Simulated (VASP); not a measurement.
# Hf6B3Ru7W8 in VASP: notebook, part 2 of 3

VASP 6.6.1. Earlier steps stand in the parts before.

## 4. Single point, PBE

Contents of INCAR:

```
PREC = Accurate
ENCUT = 420
EDIFF = 1E-6
ISMEAR = -1
SIGMA = 0.3637
LREAL = Auto
LASPH = T
NELM = 120
ALGO = Normal
ISIF = 2
LWAVE = F
LCHARG = F
GGA = PE
ISYM = -1
NBANDS = 158
GGA_COMPAT = F
```

Contents of KPOINTS:

```
explicit points
1
Reciprocal
  0.25000000   0.25000000   0.25000000 1
```

Contents of POSCAR:

```
Hf6B3Ru7W8
1.0
    7.3750040000     -0.1530220000     -0.0573130000
   -0.1530220000      7.2550850000     -0.1107270000
   -0.0573130000     -0.1107270000      6.9577420000
W Ru Hf B
8 7 6 3
Direct
    0.2885115901      0.5857310324      0.1795298970
    0.8163238851      0.6789627562      0.6320499495
    0.6585047565      0.9957092438      0.4357788461
    0.3384137892      0.8713566131      0.4796349467
    0.4668144709      0.0231966851      0.1638718477
    0.4217408632      0.1958672475      0.7607620442
    0.0043876843      0.4975149205      0.3558086526
    0.7229182461      0.0689518830      0.8836180543
    0.5876933570      0.4887598814      0.8877190883
    0.7046222851      0.2985574034      0.2046711969
    0.3363443613      0.3137545650      0.4017353627
    0.5543073970      0.6132630374      0.4700771883
    0.2255219538      0.5373225203      0.6426141484
    0.6713280113      0.3266736320      0.5945163551
    0.4749152266      0.8014706499      0.7878675664
    0.0827907867      0.1784345335      0.1269689950
    0.0236772029      0.8657938587      0.3167511483
    0.1071642143      0.8583312793      0.8538017578
    0.6738994875      0.7198420778      0.1111744522
    0.0170027991      0.1895787143      0.6217262675
    0.9398191299      0.5045065756      0.9859933515
    0.2214198148      0.3807304596      0.8945943059
    0.8018552767      0.0251549110      0.1809993902
    0.3614893400      0.2917093963      0.0641455439
```

Launch:

```sh
cat potpaw_PBE.64/W_sv/POTCAR potpaw_PBE.64/Ru_pv/POTCAR potpaw_PBE.64/Hf_pv/POTCAR potpaw_PBE.64/B/POTCAR > POTCAR
mpirun -np 1 vasp_std > vasp.out
```

It took 2.2 min on 1 thread of Intel Xeon 6975P-C (Granite Rapids), shared host; peak memory 0.36 GiB.

The run converged. Its results:

```yaml
Free_energy: -243.9327 eV
Pressure: 16.3 GPa
Largest_force: 6.202 eV/Å
Band_gap_on_the_k_mesh: zero (an odd number of electrons rules out a gap without spin polarisation)
```

Forces in eV/Å, atoms in the order of the input:
```
W    1.513  0.885 -1.855
W    2.811  2.437  2.388
W    2.524 -0.427  5.649
W   -1.723  2.270  0.454
W   -3.384 -0.979 -4.699
W   -3.340 -3.120  0.387
W   -1.349 -0.833  2.254
W    1.489 -0.223 -1.153
Ru  -2.471 -1.628  0.193
Ru  -0.262  2.006  0.466
Ru   1.062 -2.355 -1.767
Ru  -3.176 -1.041 -2.988
Ru  -0.489  0.822  1.916
Ru   3.475 -1.289 -1.471
Ru   0.855  1.307  1.750
Hf  -0.942  0.856 -0.598
Hf  -0.523 -2.411  0.166
Hf   0.887  0.204 -0.099
Hf   0.465  1.842  2.411
Hf   0.314  0.362  0.475
Hf   0.946 -0.961 -3.186
B   -0.088  0.371 -0.022
B   -1.058  0.648 -1.229
B    2.467  1.253  0.559
```

Stress tensor (GPa, compression positive):
```
15.76  0.35  4.91
 0.35 17.41  1.10
 4.91  1.10 15.79
```

Levels at points of the mesh, in eV from the Fermi level:
```
           k point  band 138  band 139  band 140  band 141  band 142  band 143
(0.25, 0.25, 0.25)     -0.22     -0.14     -0.06      0.08      0.17      0.28
```

Caveat: the atoms stand as in a frame of molecular dynamics; so wide a smearing shifts energies and pressures; spin-orbit coupling is left out, which moves the levels of the heavy elements.

## 5. Single point, PBE

Contents of INCAR:

```
  PREC = Accurate
  ENCUT = 420
  EDIFF = 1E-6
  ISMEAR = -1
  SIGMA = 0.262
  LREAL = Auto
  LASPH = T
  NELM = 120
  ALGO = Normal
  ISIF = 2
  LWAVE = F
  LCHARG = T
  GGA = PE
  LELF = T
  LVHAR = T
  NBANDS = 158
  ISYM = -1
  GGA_COMPAT = F
```

KPOINTS is that of step 4.

Contents of POSCAR:

```
Hf6B3Ru7W8
1.0
    7.3750040000     -0.1530220000     -0.0573130000
   -0.1530220000      7.2550850000     -0.1107270000
   -0.0573130000     -0.1107270000      6.9577420000
W Ru Hf B
8 7 6 3
Direct
    0.2874190452      0.5907992154      0.1640348654
    0.8186858066      0.6732641614      0.6327163123
    0.6560509730      0.9962308607      0.4350550658
    0.3362159234      0.8748516210      0.4865429386
    0.4663266852      0.0179448142      0.1712040425
    0.4372440844      0.2007398439      0.7683642324
   -0.0111869496      0.5084818818      0.3732885634
    0.7322842004      0.0773620034      0.9018515586
    0.5870761496      0.4832536655      0.8728300538
    0.7086265468      0.2947559121      0.2249834718
    0.3423153189      0.2890792764      0.3977344947
    0.5344998425      0.6169222805      0.4588975479
    0.2140915682      0.5445542490      0.6345574596
    0.6648933547      0.3183604952      0.5824156940
    0.4753855071      0.8147886043      0.7734621185
    0.0827776333      0.1924856142      0.1092569384
    0.0299848597      0.8659824693      0.3075408894
    0.1078839259      0.8630111739      0.8667787322
    0.6853213536      0.7352831240      0.1031394262
    0.0188181069      0.2022987280      0.6134988123
    0.9369538841      0.5107299453      0.9820062648
    0.2003492610      0.4193526510      0.8949875230
    0.7754384403      0.0111937014      0.1647395302
    0.4150425402      0.3618264011      0.0895956310
```

Launch:

```sh
cat potpaw_PBE.64/W_sv/POTCAR potpaw_PBE.64/Ru_pv/POTCAR potpaw_PBE.64/Hf_pv/POTCAR potpaw_PBE.64/B/POTCAR > POTCAR
mpirun -np 1 vasp_std > vasp.out
```

It took 1.9 min on 1 thread of Intel Xeon 6975P-C (Granite Rapids), shared host; peak memory 0.35 GiB.

It converged, with:

```
Free energy            : -240.2984 eV
Pressure               : 17.9 GPa
Largest force          : 7.895 eV/Å
Band gap on the k mesh : zero (an odd number of electrons rules out a gap without spin polarisation)
```

Forces in eV/Å, atoms in the order of the input:
```
W   -0.210  3.328  0.229
W    0.357  2.931  1.678
W    3.970 -1.130  6.148
W   -3.151  2.483  0.170
W   -5.228  0.323 -5.907
W   -5.945 -3.411  1.222
W   -0.073 -1.739  0.068
W    1.035  1.163 -5.457
Ru  -1.123  1.585  1.606
Ru  -0.079  2.122 -1.413
Ru  -0.183 -0.596 -1.122
Ru  -0.349 -1.923 -1.432
Ru   0.326  0.842  1.236
Ru   4.107  0.244 -1.146
Ru   1.779 -0.012  3.472
Hf   0.508  0.725 -0.009
Hf  -0.931 -1.152 -0.486
Hf   1.181  0.192 -0.896
Hf  -0.929 -1.637  1.065
Hf   0.321 -0.252  0.919
Hf  -0.465 -0.635 -1.774
B    2.391 -1.798 -0.456
B    1.837  1.849  2.929
B    0.853 -3.503 -0.645
```

Stress tensor (GPa, compression positive):
```
14.91  0.52  3.90
 0.52 18.37  2.12
 3.90  2.12 20.57
```

Levels at points of the mesh, in eV from the Fermi level:
| k point | band 136 | band 137 | band 138 | band 139 | band 140 | band 141 | band 142 | band 143 | band 144 | band 145 |
| --- | --- | --- | --- | --- | --- | --- | --- | --- | --- | --- |
| (0.25, 0.25, 0.25) | -0.39 | -0.28 | -0.21 | -0.14 | -0.08 | 0.01 | 0.22 | 0.35 | 0.42 | 0.50 |

Caveat: the atoms stand as in a frame of molecular dynamics; spin-orbit coupling is left out, which moves the levels of the heavy elements.

## 6. Single point, PBE

Contents of INCAR:

```
  ALGO = Normal
  EDIFF = 1E-6
  ENCUT = 420
  GGA = PE
  GGA_COMPAT = F
  ISIF = 2
  ISMEAR = -1
  ISYM = -1
  LASPH = T
  LCHARG = T
  LELF = T
  LREAL = Auto
  LVHAR = T
  LWAVE = F
  NBANDS = 158
  NELM = 120
  PREC = Accurate
  SIGMA = 0.262
```

KPOINTS is that of step 5.

Contents of POSCAR:

```
Hf6B3Ru7W8
1.0
    7.3750040000     -0.1530220000     -0.0573130000
   -0.1530220000      7.2550850000     -0.1107270000
   -0.0573130000     -0.1107270000      6.9577420000
W Ru Hf B
8 7 6 3
Direct
    0.3009559523      0.5936583691      0.1498012859
    0.8245518217      0.6736190797      0.6401068563
    0.6683461323      1.0094650599      0.4400927714
    0.3314047982      0.8764336660      0.4987538592
    0.4518145909      0.0147496586      0.1608953070
    0.4430171156      0.1965203649      0.7746943980
   -0.0133346790      0.5095349323      0.3884395288
    0.7405369207      0.0966130652      0.9041025188
    0.5643113981      0.4924794718      0.8699356995
    0.7015914394      0.3086773260      0.2231823520
    0.3407833588      0.2754446352      0.3937421759
    0.5279007985      0.6160476050      0.4357591416
    0.2149410244      0.5517549639      0.6355672698
    0.6671595411      0.3181695486      0.5592857387
    0.4797468592      0.8242134683      0.7849390530
    0.0806428838      0.2062407638      0.0983060750
    0.0275980122      0.8631926553      0.3018684018
    0.1187896320      0.8657216524      0.8744185903
    0.6927514153      0.7422519788      0.0928860249
    0.0165245873      0.2219106619      0.6130491150
    0.9404969903      0.5297997264      0.9622433310
    0.2544369935      0.4160985030      0.8786072962
    0.7958874811      0.0552882611      0.1996237576
    0.4537092089      0.3159534650      0.1154258113
```

Potentials or basis: VASP PAW PBE potentials, release 64 (W_sv, Ru_pv, Hf_pv, B).

Launch:

```sh
cat potpaw_PBE.64/W_sv/POTCAR potpaw_PBE.64/Ru_pv/POTCAR potpaw_PBE.64/Hf_pv/POTCAR potpaw_PBE.64/B/POTCAR > POTCAR
mpirun -np 1 vasp_std > vasp.out
```

Wall time 2.1 min (1 thread of Intel Xeon 6975P-C (Granite Rapids), shared host); peak memory 0.37 GiB.

It converged, with:

- Free energy: -242.2133 eV
- Pressure: 15.2 GPa
- Largest force: 6.108 eV/Å
- Band gap on the k mesh: zero (an odd number of electrons rules out a gap without spin polarisation)

Forces in eV/Å, atoms in the order of the input:
```
W    0.064  0.890 -0.185
W   -1.498  3.560  0.868
W   -0.063 -3.374  5.091
W   -1.731  2.588 -0.361
W   -1.525 -1.569 -2.845
W   -4.708 -3.273 -0.275
W    0.135 -1.257 -3.044
W    1.400  0.189 -2.776
Ru  -0.096  0.543  0.935
Ru   0.747  2.628 -2.387
Ru  -0.988  0.064 -0.032
Ru   0.347 -0.601  0.151
Ru   1.013  1.199  0.502
Ru   2.801  2.326  3.410
Ru   1.552 -0.264  1.875
Hf   1.388  0.653  0.332
Hf   0.058 -0.808 -0.357
Hf   1.088  1.055 -1.192
Hf  -0.674  1.586  1.956
Hf   0.760 -1.852  1.183
Hf   1.997 -3.508 -0.169
B   -0.998 -0.673  1.313
B    1.244 -0.957 -2.004
B   -2.311  0.853 -1.988
```

Stress tensor (GPa, compression positive):
```
10.07 -1.41  3.02
-1.41 17.57  2.16
 3.02  2.16 18.01
```

Levels at points of the mesh, in eV from the Fermi level:
| k point | band 136 | band 137 | band 138 | band 139 | band 140 | band 141 | band 142 | band 143 | band 144 | band 145 |
| --- | --- | --- | --- | --- | --- | --- | --- | --- | --- | --- |
| (0.25, 0.25, 0.25) | -0.42 | -0.34 | -0.26 | -0.15 | -0.04 | 0.00 | 0.26 | 0.34 | 0.45 | 0.50 |

Caveat: the atoms stand as in a frame of molecular dynamics; spin-orbit coupling is left out, which moves the levels of the heavy elements.

[end of part 2 of 3]
